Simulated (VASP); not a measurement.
# Ca3Y (Pm-3m) in VASP: a series of runs, part 2 of 2

VASP 6.6.1.

## Step 4: Single point, PBEsol

File INCAR:

```
ALGO = Normal ; EDIFF = 1E-6
ENCUT = 520 ; GGA = PS
ISIF = 2 ; ISMEAR = 1
LASPH = T ; LCHARG = T
LELF = T ; LREAL = F
LVHAR = T ; LWAVE = F
NBANDS = 28 ; NELM = 60
PREC = Accurate ; SIGMA = 0.05
```

File KPOINTS:

```
k-points
0
Gamma
  4 4 4
```

File POSCAR:

```
Ca3Y
1.0
    5.3321384417      0.0000000000      0.0000000000
    0.0000000000      5.3321384417      0.0000000000
    0.0000000000      0.0000000000      5.3321384417
Y Ca
1 3
Direct
    0.0000000000      0.0000000000      0.0000000000
    0.0000000000      0.5000000000      0.5000000000
    0.5000000000      0.0000000000      0.5000000000
    0.5000000000      0.5000000000      0.0000000000
```

Potentials or basis: VASP PAW PBE potentials, release 64 (Y_sv, Ca_sv).

Run with:

```
cat potpaw_PBE.64/Y_sv/POTCAR potpaw_PBE.64/Ca_sv/POTCAR > POTCAR
mpirun -np 1 vasp_std > vasp.out
```

OUTCAR:

```text
EDIFF = 1E-6
   ENCUT = 520
   GGA = PS
   ISIF = 2
   ISMEAR = 1
   LASPH = T
   LREAL = F
   NELM = 60
   PREC = Accurate

 ion  position               nearest neighbor table
   1  0.000  0.000  0.000-
   2  0.000  0.500  0.500-
   3  0.500  0.000  0.500-
   4  0.500  0.500  0.000-

  LATTYP: Found a simple cubic cell.
 ALAT       =     5.3321384417

  Lattice vectors:

 A1 = (   5.3321384417,   0.0000000000,   0.0000000000)
 A2 = (   0.0000000000,   5.3321384417,   0.0000000000)
 A3 = (   0.0000000000,   0.0000000000,   5.3321384417)

Analysis of symmetry for initial positions (statically):
=====================================================================
 Subroutine PRICEL returns:
 Original cell was already a primitive cell.

 Routine SETGRP: Setting up the symmetry group for a
 simple cubic supercell.

 Subroutine GETGRP returns: Found 48 space group operations
 (whereof 48 operations were pure point group operations)
 out of a pool of 48 trial point group operations.

The static configuration has the point symmetry O_h .

Analysis of symmetry for dynamics (positions and initial velocities):
=====================================================================
 Subroutine PRICEL returns:
 Original cell was already a primitive cell.

 Routine SETGRP: Setting up the symmetry group for a
 simple cubic supercell.

 Subroutine GETGRP returns: Found 48 space group operations
 (whereof 48 operations were pure point group operations)
 out of a pool of 48 trial point group operations.

The dynamic configuration has the point symmetry O_h .

 Subroutine INISYM returns: Found 48 space group operations
 (whereof 48 operations are pure point group operations),
 and found     1 'primitive' translations

----------------------------------------------------------------------------------------

                                     Primitive cell

  volume of cell :     151.6018

  direct lattice vectors                    reciprocal lattice vectors
     5.332138442  0.000000000  0.000000000     0.187542017  0.000000000  0.000000000
     0.000000000  5.332138442  0.000000000     0.000000000  0.187542017  0.000000000
     0.000000000  0.000000000  5.332138442     0.000000000  0.000000000  0.187542017

  length of vectors
     5.332138442  5.332138442  5.332138442     0.187542017  0.187542017  0.187542017

  position of ions in fractional coordinates (direct lattice)
     0.000000000  0.000000000  0.000000000
     0.000000000  0.500000000  0.500000000
     0.500000000  0.000000000  0.500000000
     0.500000000  0.500000000  0.000000000

  ion indices of the primitive-cell ions
   primitive index   ion index
                 1           1
                 2           2
                 3           3
                 4           4

----------------------------------------------------------------------------------------

 KPOINTS: k-points

Automatic generation of k-mesh.
 Grid dimensions read from file:
 generate k-points for:    4    4    4

 Generating k-lattice:

  Cartesian coordinates                     Fractional coordinates (reciprocal lattice)
     0.046885504  0.000000000  0.000000000     0.250000000  0.000000000  0.000000000
     0.000000000  0.046885504  0.000000000     0.000000000  0.250000000  0.000000000
     0.000000000  0.000000000  0.046885504     0.000000000  0.000000000  0.250000000

  Length of vectors
     0.046885504  0.046885504  0.046885504

  Shift w.r.t. Gamma in fractional coordinates (k-lattice)
     0.000000000  0.000000000  0.000000000

 Subroutine IBZKPT returns following result:
 ===========================================

 Found     10 irreducible k-points:

 Following reciprocal coordinates:
            Coordinates               Weight
  0.000000  0.000000  0.000000      1.000000
  0.250000  0.000000  0.000000      6.000000
  0.500000  0.000000  0.000000      3.000000
  0.250000  0.250000  0.000000     12.000000
  0.500000  0.250000  0.000000     12.000000
  0.500000  0.500000  0.000000      3.000000
  0.250000  0.250000  0.250000      8.000000
  0.500000  0.250000  0.250000     12.000000
  0.500000  0.500000  0.250000      6.000000
  0.500000  0.500000  0.500000      1.000000
   k-points           NKPTS =     10   k-points in BZ     NKDIM =     10   number of bands    NBANDS=     28
   number of dos      NEDOS =    301   number of ions     NIONS =      4
   total plane-waves  NPLWV =  64000
   dimension x,y,z NGX =    40 NGY =   40 NGZ =   40
   dimension x,y,z NGXF=    80 NGYF=   80 NGZF=   80
   ions per type =               1   3
   NGX,Y,Z   is equivalent  to a cutoff of  12.47, 12.47, 12.47 a.u.
   NGXF,Y,Z  is equivalent  to a cutoff of  24.94, 24.94, 24.94 a.u.
 SYSTEM =  unknown system
   PREC   = accura    normal or accurate (medium, high low for compatibility)
   ISTART =      0    job   : 0-new  1-cont  2-samecut
   ICHARG =      2    charge: 1-file 2-atom 10-const
   ISPIN  =      1    spin polarized calculation?
   LNONCOLLINEAR =      F non collinear calculations
   LSORBIT =      F    spin-orbit coupling
   LASPH  =      T    aspherical Exc in radial PAW
   ENCUT  =  520.0 eV  38.22 Ry    6.18 a.u.   9.91  9.91  9.91*2*pi/ulx,y,z
   NELM   =     60;   NELMIN=  2; NELMDL= -5     # of ELM steps
   EDIFF  = 0.1E-05   stopping-criterion for ELM
   LREAL  =      F    real-space projection
[... 7 lines left out ...]
   TEBEG  =    0.0;   TEEND  =   0.0 temperature during run
   PSTRESS=    0.0 pullay stress
   NELECT =      41.0000    total number of electrons
   NUPDOWN=      -1.0000    fix difference up-down
   EMIN   =  10.00;   EMAX   =-10.00  energy-range for DOS
   EFERMI =   0.00;   METHOD = LEGACY
   ISMEAR =     1;   SIGMA  =   0.05  broadening in eV -4-tet -1-fermi 0-gaus
   EFERMI_NEDOS =   21; number of points for ismear=-14 and -15
   IALGO  =     38    algorithm
   IMIX   =      4    mixing-type and parameters
     AMIX     =   0.40;   BMIX     =  1.00
     AMIX_MAG =   1.60;   BMIX_MAG =  1.00
  volume/ion in A,a.u.               =      37.90       255.76
  Fermi-wavevector in a.u.,A,eV,Ry     =   1.058688  2.000630 15.249689  1.120821
  Thomas-Fermi vector in A             =   2.194007
   LORBIT       =      0    0 simple, 1 ext, 2 COOP (PROOUT), +10 PAW based schemes
   GGA     = PS    functional components
   LHFCALC =     F    Hartree Fock is set to
   AEXX    =    0.0000 exact exchange contribution
   IVDW    =     0    specifies the selected vdW correction
   LEPSILON=     F    determine dielectric tensor
   LRPA    =     F    only Hartree local field effects (RPA)
 non-spin polarized calculation
 Methfessel and Paxton  Order N= 1 SIGMA  =   0.05
  energy-cutoff  :      520.00
  volume of cell :      151.60
 maximum number of plane-waves:      4116
 NGX is ok and might be reduce to    40
   NGX = 19   NGY = 19   NGZ = 19

 number of electron      40.9999986 magnetization

 Free energy of the ion-electron system (eV)
  ---------------------------------------------------
  ext. energy  EPLUGINS =         0.00000000
  ---------------------------------------------------
  free energy    TOTEN  =       -12.70273607 eV

  energy without entropy =      -12.70044325  energy(sigma->0) =      -12.70197179

 E-fermi :   2.3324     XC(G=0):  -8.3758

 val. band max:        2.3292517612   @ k =   0.2500   0.2500   0.2500
 cond. band min:       2.3519511854   @ k =   0.5000   0.5000   0.5000
 fundamental gap:      0.0226994241
 Fermi energy:         2.3324086058

 k-point     1 :       0.0000    0.0000    0.0000
  band No.  band energies     occupation
      1     -41.2222      2.00000
      2     -39.1152      2.00000
      3     -39.0923      2.00000
      4     -39.0923      2.00000
      5     -21.1884      2.00000
      6     -21.1884      2.00000
[... 20 lines left out ...]
     27       4.5927      0.00000
     28       4.5927      0.00000
[... 249 lines left out ...]
 k-point    10 :       0.5000    0.5000    0.5000
  band No.  band energies     occupation
      1     -41.2220      2.00000
      2     -39.0999      2.00000
      3     -39.0999      2.00000
      4     -39.0999      2.00000
      5     -21.1949      2.00000
      6     -21.1949      2.00000
[... 20 lines left out ...]
     27       4.3820      0.00000
     28       4.3820      0.00000

------------------------ aborting loop because EDIFF is reached ----------------------------------------

  FORCE on cell =-STRESS in cart. coord.  units (eV):
  Direction    XX          YY          ZZ          XY          YZ          ZX
  --------------------------------------------------------------------------------------
  -------------------------------------------------------------------------------------
  Total       -0.0259869     -0.0259869     -0.0259869      0.0000000      0.0000000      0.0000000
  in kB       -0.2746385     -0.2746385     -0.2746385      0.0000000      0.0000000      0.0000000
  external PRESSURE =      -0.2746385 kB  Pullay stress =       0.0000000 kB

 VOLUME and BASIS-vectors are now :
 -----------------------------------------------------------------------------
  energy-cutoff  :      520.00
  volume of cell :      151.60
      direct lattice vectors                 reciprocal lattice vectors
     5.332138442  0.000000000  0.000000000     0.187542017  0.000000000  0.000000000
     0.000000000  5.332138442  0.000000000     0.000000000  0.187542017  0.000000000
     0.000000000  0.000000000  5.332138442     0.000000000  0.000000000  0.187542017

 POSITION                                       TOTAL-FORCE (eV/Angst)
 -----------------------------------------------------------------------------------
      0.00000      0.00000      0.00000         0.000000      0.000000      0.000000
      0.00000      2.66607      2.66607         0.000000      0.000000      0.000000
      2.66607      0.00000      2.66607         0.000000      0.000000      0.000000
      2.66607      2.66607      0.00000         0.000000      0.000000      0.000000
 -----------------------------------------------------------------------------------
    total drift:                                0.000000      0.000000     -0.000000

  FREE ENERGIE OF THE ION-ELECTRON SYSTEM (eV)
  ---------------------------------------------------
  free  energy   TOTEN  =       -12.7027360679 eV

  energy  without entropy=      -12.7004432484  energy(sigma->0) =      -12.70197179
```

Wall time 56 s (1 thread of AMD EPYC 7R13, shared host); peak memory 0.23 GiB.

Results:

```
Free energy            : -12.7027 eV
Pressure               : 0.0 GPa
Band gap on the k mesh : zero (an odd number of electrons rules out a gap without spin polarisation)
```

Caveat: the PAW data sets were made with another functional, which shifts forces and pressure a little.

## Step 5: Single point, PBEsol

File INCAR:

```
SYSTEM = Ca3Y
  PREC = Accurate
  ENCUT = 520
  EDIFF = 1E-6
  ISMEAR = 1
  SIGMA = 0.05
  LREAL = .FALSE.
  LASPH = .TRUE.
  NELM = 80
  ALGO = Normal
  ISIF = 2
  LWAVE = .FALSE.
  LCHARG = .FALSE.
  GGA = PS
  NBANDS = 28
```

File KPOINTS:

```
Automatic mesh
0
G
  4 4 4
  0 0 0
```

POSCAR is that of step 4.

Run with:

```
cat potpaw_PBE.64/Y_sv/POTCAR potpaw_PBE.64/Ca_sv/POTCAR > POTCAR
mpirun -np 1 vasp_std > vasp.out
```

Wall time 56 s (1 thread of AMD EPYC 7R13, shared host); peak memory 0.23 GiB.

The run converged. Its results:

```yaml
Free_energy: -12.7027 eV
Pressure: 0.0 GPa
Band_gap_on_the_k_mesh: zero (an odd number of electrons rules out a gap without spin polarisation)
```

Levels at points of the mesh, in eV from the Fermi level:
| k point | band 18 | band 19 | band 20 | band 21 | band 22 | band 23 |
| --- | --- | --- | --- | --- | --- | --- |
| (0.00, 0.00, 0.00) | -1.00 | -1.00 | -0.60 | 0.04 | 0.04 | 0.04 |
| (0.50, 0.00, 0.00) | -2.70 | -0.42 | 0.20 | 0.21 | 0.21 | 0.55 |
| (0.50, 0.50, 0.00) | -1.69 | -1.46 | -1.46 | 0.38 | 0.38 | 0.71 |
| (0.50, 0.50, 0.50) | -1.34 | -1.34 | -1.30 | -0.03 | 0.02 | 0.02 |

Caveat: the PAW data sets were made with another functional, which shifts forces and pressure a little.

## Step 6: Single point, PBEsol

This run uses another cell than the first one, of 38.47 Å³/atom.

Edit INCAR of step 5 so:

```diff
@@ -3,3 +3,3 @@
   ENCUT = 520
-  EDIFF = 1E-6
+  EDIFF = 1E-7
   ISMEAR = 1
@@ -8,3 +8,3 @@
   LASPH = .TRUE.
-  NELM = 80
+  NELM = 60
   ALGO = Normal
```

KPOINTS is that of step 5.

File POSCAR:

```
Ca3Y
1.0
    5.3586669303      0.0000000000      0.0000000000
    0.0000000000      5.3586669303      0.0000000000
    0.0000000000      0.0000000000      5.3586669303
Y Ca
1 3
Direct
    0.0000000000      0.0000000000      0.0000000000
    0.0000000000      0.5000000000      0.5000000000
    0.5000000000      0.0000000000      0.5000000000
    0.5000000000      0.5000000000      0.0000000000
```

Potentials or basis: VASP PAW PBE potentials, release 64 (Y_sv, Ca_sv).

Run with:

```
cat potpaw_PBE.64/Y_sv/POTCAR potpaw_PBE.64/Ca_sv/POTCAR > POTCAR
mpirun -np 1 vasp_std > vasp.out
```

Wall time 55 s (1 thread of AMD EPYC 7R13, shared host); peak memory 0.23 GiB.

It converged, with:

* Free energy: -12.7005 eV
* Pressure: -0.3 GPa
* Band gap on the k mesh: zero (an odd number of electrons rules out a gap without spin polarisation)

Levels at points of the mesh, in eV from the Fermi level:
| k point | band 16 | band 17 | band 18 | band 19 | band 20 | band 21 | band 22 | band 23 | band 24 | band 25 |
| --- | --- | --- | --- | --- | --- | --- | --- | --- | --- | --- |
| (0.00, 0.00, 0.00) | -22.49 | -4.30 | -0.98 | -0.98 | -0.58 | 0.05 | 0.05 | 0.05 | 1.20 | 1.20 |
| (0.50, 0.00, 0.00) | -22.51 | -2.95 | -2.69 | -0.40 | 0.21 | 0.21 | 0.21 | 0.55 | 0.81 | 0.81 |
| (0.50, 0.50, 0.00) | -22.49 | -1.80 | -1.69 | -1.46 | -1.46 | 0.38 | 0.38 | 0.70 | 1.02 | 1.06 |
| (0.50, 0.50, 0.50) | -22.49 | -1.32 | -1.32 | -1.32 | -1.30 | -0.04 | 0.00 | 0.00 | 0.00 | 1.46 |

Caveat: the PAW data sets were made with another functional, which shifts forces and pressure a little.

## Step 7: Overview

| cell | k mesh | gap on the mesh (eV) | pressure (GPa) |
| --- | --- | --- | --- |
| a = 5.335 Å, 4 atoms | 3 × 3 × 3 | none | 0.0 |
| a = 5.305 Å, 4 atoms | 4 × 4 × 4 | none | 0.3 |
| a = 5.332 Å, 4 atoms | 4 × 4 × 4 | none | 0.0 |
| a = 5.359 Å, 4 atoms | 4 × 4 × 4 | none | -0.3 |

Alike in all rows: task single point; level PBEsol; potentials or basis VASP PAW PBE potentials, release 64 (Y_sv, Ca_sv); no spin polarisation; cutoff (eV) 520; smearing methfessel-paxton 0.05 eV.

Caveats: some runs use coarse meshes; the PAW data sets were made with another functional, which shifts forces and pressure a little.

Total energies depend on the potentials used, so only differences within one code and one set of settings carry meaning.

The gap in the log of VASP goes by the Fermi energy; the results here count the filled bands.